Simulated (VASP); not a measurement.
These are PBEsol GGA, VASP's PBE PAW potentials (set 64) (plane waves; VASP 6.6.1) values and carry that method's errors.

The input files of a VASP run:

### INCAR
```
LWAVE  =  .FALSE.
SIGMA  =  0.02
LCHARG  =  .FALSE.
PREC  =  Accurate
NELM  =  100
LASPH  =  .TRUE.
ENCUT  =  400
ALGO  =  Normal
ISMEAR  =  -1   # Fermi-Dirac
ISIF  =  2
ISPIN  =  2   # spin-polarised
LREAL  =  .FALSE.
EDIFF  =  1E-6   # SCF stop (eV)
LMAXMIX  =  4   # l cut-off of mixed one-centre charges
GGA  =  PS   # PBEsol
SYSTEM  =  Ni(HO)2
LORBIT  =  11   # lm-projected
```

File POSCAR:
```
Ni(HO)2
1
    3.1251200000     0.0000000000     0.0000000000
   -1.5625600000     2.7064330000     0.0000000000
    0.0000000000     0.0000000000     4.4734500000
Ni H O
1 2 2
Direct
  0.0000000000   0.0000000000   0.0000000000
  0.3333330000   0.6666670000   0.5590700000
  0.6666670000   0.3333330000   0.4409300000
  0.3333330000   0.6666670000   0.7751200000
  0.6666670000   0.3333330000   0.2248800000
```

### KPOINTS
```
Regular mesh
0
Gamma
6 6 4
```

POTCAR, in this order: Ni H O (PBE.64 set). Program: vasp_std. The INCAR's line for the spin-polarised start is left out here.

What VASP printed:

**OSZICAR**
```
       N       E                     dE             d eps       ncg     rms          rms(c)
DAV:   1     0.145124571506E+03    0.14512E+03   -0.10651E+04  1664   0.129E+03
DAV:   2    -0.178505512812E+02   -0.16298E+03   -0.15677E+03  1832   0.307E+02
DAV:   3    -0.307492521465E+02   -0.12899E+02   -0.12777E+02  2077   0.101E+02
DAV:   4    -0.309409316312E+02   -0.19168E+00   -0.19144E+00  1932   0.128E+01
DAV:   5    -0.309447633183E+02   -0.38317E-02   -0.38309E-02  2020   0.172E+00    0.169E+01
DAV:   6    -0.281168422683E+02    0.28279E+01   -0.32694E+01  2073   0.848E+01    0.188E+01
DAV:   7    -0.273574702942E+02    0.75937E+00   -0.46040E+00  1998   0.659E+01    0.815E+00
DAV:   8    -0.274055880839E+02   -0.48118E-01   -0.75929E-01  1946   0.757E+00    0.494E+00
DAV:   9    -0.273683794138E+02    0.37209E-01   -0.41977E-02  2336   0.483E+00    0.105E+00
DAV:  10    -0.273739948982E+02   -0.56155E-02   -0.13052E-02  2168   0.151E+00    0.254E-01
DAV:  11    -0.273735263063E+02    0.46859E-03   -0.26583E-03  2314   0.119E+00    0.762E-02
DAV:  12    -0.273736686014E+02   -0.14230E-03   -0.46573E-04  1744   0.187E-01    0.480E-02
DAV:  13    -0.273737133651E+02   -0.44764E-04   -0.60408E-05  1748   0.748E-02    0.184E-02
DAV:  14    -0.273737183682E+02   -0.50031E-05   -0.65991E-06  1880   0.260E-02    0.582E-03
DAV:  15    -0.273737193024E+02   -0.93420E-06   -0.19954E-06  1319   0.119E-02
   1 F= -.27373719E+02 E0= -.27373719E+02  d E =-.197990E-10  mag=     2.0000
```

OUTCAR:
```
------------------------ aborting loop because EDIFF is reached ----------------------------------------
  FORCE on cell =-STRESS in cart. coord.  units (eV):
  Direction    XX          YY          ZZ          XY          YZ          ZX
  --------------------------------------------------------------------------------------
  Total       -2.0548380     -2.0548376     -0.5635677     -0.0000000     -0.0000000      0.0000000
  in kB      -87.0124926    -87.0124727    -23.8643779     -0.0000000     -0.0000000      0.0000000
  external PRESSURE =     -65.9631144 kB  Pullay stress =       0.0000000 kB
  volume of cell :       37.84
      direct lattice vectors                 reciprocal lattice vectors
     3.125120000  0.000000000  0.000000000     0.319987712  0.184745013  0.000000000
    -1.562560000  2.706433000  0.000000000     0.000000000  0.369490026  0.000000000
     0.000000000  0.000000000  4.473450000     0.000000000  0.000000000  0.223541115
  FREE ENERGIE OF THE ION-ELECTRON SYSTEM (eV)
  ---------------------------------------------------
  free  energy   TOTEN  =       -27.3737193024 eV

  energy  without entropy=      -27.3737193024  energy(sigma->0) =      -27.37371930

 total charge

# of ion       s       p       d       tot
------------------------------------------
    1        0.336   0.423   8.195   8.954
    2        0.624   0.126   0.000   0.751
    3        0.624   0.126   0.000   0.751
    4        1.575   3.555   0.000   5.129
    5        1.575   3.555   0.000   5.129
--------------------------------------------------
tot          4.734   7.785   8.195  20.714

 magnetization (x)

# of ion       s       p       d       tot
------------------------------------------
    1       -0.002   0.001   1.587   1.587
    2        0.001   0.003   0.000   0.004
    3        0.001   0.003   0.000   0.004
    4        0.020   0.151   0.000   0.171
    5        0.020   0.151   0.000   0.171
--------------------------------------------------
tot          0.039   0.310   1.587   1.936
```
(Selected blocks of OUTCAR.)

### OUTCAR
```
 val. band max:        3.8761467979   @ k =   0.0000   0.0000   0.5000

 cond. band min:       4.8374485246   @ k =   0.3333   0.0000   0.2500


 Fermi energy:         4.2670573393

 spin component 1

 k-point     1 :       0.0000    0.0000    0.0000
  band No.  band energies     occupation
      1     -17.1455      1.00000
      2     -15.5794      1.00000
      3      -5.8445      1.00000
      4      -1.6615      1.00000
      5      -1.3959      1.00000
      6      -1.3959      1.00000
      7       1.2330      1.00000
      8       1.2330      1.00000
      9       1.8914      1.00000
     10       1.8914      1.00000
     11       2.2068      1.00000
     12       3.7114      1.00000
     13       3.7114      1.00000
     14       5.8404      0.00000
     15       9.7257      0.00000
     16      14.2537      0.00000
     17      18.3982      0.00000

 k-point     2 :       0.1667    0.0000    0.0000
  band No.  band energies     occupation
      1     -16.9601      1.00000
      2     -15.5969      1.00000
      3      -5.5410      1.00000
      4      -2.2486      1.00000
      5      -1.2896      1.00000
      6      -1.0617      1.00000
      7      -0.0817      1.00000
      8       0.6892      1.00000
      9       1.9679      1.00000
     10       2.2912      1.00000
     11       2.3108      1.00000
     12       3.3696      1.00000
     13       3.6235      1.00000
     14       7.0153      0.00000
     15      10.7345      0.00000
     16      13.9673      0.00000
     17      15.9167      0.00000

 k-point     3 :       0.3333    0.0000    0.0000
  band No.  band energies     occupation
      1     -16.5258      1.00000
      2     -15.6912      1.00000
      3      -4.7654      1.00000
      4      -2.9551      1.00000
      5      -1.8775      1.00000
      6      -1.0448      1.00000
      7      -0.8521      1.00000
      8       0.0707      1.00000
      9       1.8583      1.00000
...
```

At this cut-off the stress carries a Pulay error, which pulls relaxed volumes low. The run has a spin-polarised start. Other spin orders were not tried in this run.

The structure comes from a computed database's NiH2O2 entry (P-3m1); how it stands against other phases isn't given here. The cell was not relaxed at this level.
